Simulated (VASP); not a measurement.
Method: LDA (Ceperley-Alder, Perdew-Zunger), VASP's LDA PAW potentials (set 64) (plane waves; VASP).

VASP input:

POSCAR:
```
Be2C
1.0
  0.0000000000   2.0561420079   2.0561420079
  2.0561420079   0.0000000000   2.0561420079
  2.0561420079   2.0561420079   0.0000000000
Be C
2 1
direct
  0.2500000000   0.2500000000   0.2500000000
  0.7500000000   0.7500000000   0.7500000000
  0.0000000000   0.0000000000   0.0000000000
```

**INCAR**
```
# general
SYSTEM =Be2C
PREC   =Accurate
ENCUT  =620
LREAL  =F
LASPH  =T

# electronic loop
EDIFF  =1E-6   # SCF stop (eV)
NELM   =100
ALGO   =Normal

# smearing
ISMEAR =0   # Gaussian
SIGMA  =0.05   # width (eV)

# ions
IBRION =2   # conjugate gradients
NSW    =40
ISIF   =3   # ions, shape and volume
EDIFFG =-0.02   # ionic stop
PSTRESS=300

# output
LWAVE  =F
LCHARG =F
```

### KPOINTS
```
Automatic
0
Gamma
9 9 9
```

POTCAR, in this order: Be C (LDA.64 set). Program: vasp_std.

What VASP printed:

File OSZICAR:
```
       N       E                     dE             d eps       ncg     rms          rms(c)
DAV:   1     0.521361281337E+01    0.52136E+01   -0.46918E+03   560   0.106E+03
DAV:   2    -0.203599629412E+02   -0.25574E+02   -0.23335E+02   880   0.134E+02
DAV:   3    -0.206619895975E+02   -0.30203E+00   -0.30203E+00   688   0.170E+01
DAV:   4    -0.206627891467E+02   -0.79955E-03   -0.79955E-03   888   0.884E-01
DAV:   5    -0.206627893971E+02   -0.25035E-06   -0.25035E-06   688   0.990E-03    0.603E+00
DAV:   6    -0.193824453262E+02    0.12803E+01   -0.44699E+00   584   0.125E+01    0.249E+00
DAV:   7    -0.192737765110E+02    0.10867E+00   -0.23956E-01   792   0.358E+00    0.137E+00
DAV:   8    -0.192499088092E+02    0.23868E-01   -0.16825E-02   584   0.128E+00    0.129E-01
DAV:   9    -0.192499201093E+02   -0.11300E-04   -0.79037E-05   816   0.102E-01    0.917E-02
DAV:  10    -0.192499234088E+02   -0.32995E-05   -0.15384E-05   664   0.380E-02    0.345E-03
DAV:  11    -0.192499230459E+02    0.36290E-06   -0.13306E-06   440   0.731E-03
   1 F= -.15994556E+02 E0= -.15994556E+02  d E =-.159946E+02
```

**OUTCAR**
```
------------------------ aborting loop because EDIFF is reached ----------------------------------------
  FORCE on cell =-STRESS in cart. coord.  units (eV):
  Direction    XX          YY          ZZ          XY          YZ          ZX
  --------------------------------------------------------------------------------------
  Total        3.2544040      3.2544040      3.2544040     -0.0000000      0.0000000      0.0000000
  in kB      299.9112305    299.9112305    299.9112305     -0.0000000      0.0000000      0.0000000
  external PRESSURE =      -0.0887695 kB  Pullay stress =     300.0000000 kB
  volume of cell :       17.39
      direct lattice vectors                 reciprocal lattice vectors
     0.000000000  2.056142008  2.056142008    -0.243173865  0.243173865  0.243173865
     2.056142008  0.000000000  2.056142008     0.243173865 -0.243173865  0.243173865
     2.056142008  2.056142008  0.000000000     0.243173865  0.243173865 -0.243173865
  FREE ENERGIE OF THE ION-ELECTRON SYSTEM (eV)
  ---------------------------------------------------
  free  energy   TOTEN  =       -19.2499230459 eV

  energy  without entropy=      -19.2499230459  energy(sigma->0) =      -19.24992305
  enthalpy is  TOTEN    =       -15.9945558261 eV   P V=        3.2553672197

 reached required accuracy - stopping structural energy minimisation
```
(Selected blocks of OUTCAR.)

### OUTCAR
```
 val. band max:        9.1104118263   @ k =   0.0000   0.0000   0.0000

 cond. band min:      10.5132634004   @ k =   0.4444   0.4444   0.0000


 Fermi energy:         9.3252014786

 k-point     1 :       0.0000    0.0000    0.0000
  band No.  band energies     occupation
      1      -6.9023      2.00000
      2       9.1104      2.00000
      3       9.1104      2.00000
      4       9.1104      2.00000
      5      13.4111      0.00000
      6      13.4111      0.00000
      7      13.4111      0.00000
      8      17.7701      0.00000

 k-point     2 :       0.1111    0.0000    0.0000
  band No.  band energies     occupation
      1      -6.6912      2.00000
      2       7.3708      2.00000
      3       8.6771      2.00000
      4       8.6771      2.00000
      5      14.0296      0.00000
      6      14.0296      0.00000
      7      14.6900      0.00000
      8      18.0073      0.00000

 k-point     3 :       0.2222    0.0000    0.0000
  band No.  band energies     occupation
      1      -6.0640      2.00000
      2       4.5072      2.00000
      3       7.9239      2.00000
      4       7.9239      2.00000
      5      14.8697      0.00000
      6      14.8697      0.00000
      7      16.2624      0.00000
      8      18.6315      0.00000

 k-point     4 :       0.3333    0.0000    0.0000
  band No.  band energies     occupation
      1      -5.0594      2.00000
      2       1.8090      2.00000
      3       7.3400      2.00000
      4       7.3400      2.00000
      5      14.7700      0.00000
      6      14.7700      0.00000
      7      17.3229      0.00000
      8      19.3325      0.00000

 k-point     5 :       0.4444    0.0000    0.0000
  band No.  band energies     occupation
      1      -3.9191      2.00000
      2      -0.2174      2.00000
      3       7.0432      2.00000
      4       7.0432      2.00000
      5      14.3829      0.00000
      6      14.3829      0.00000
      7      17.9273      0.00000
...
```

The compound is Be2C in the antifluorite structure. It was relaxed first under an external pressure of 30 GPa.
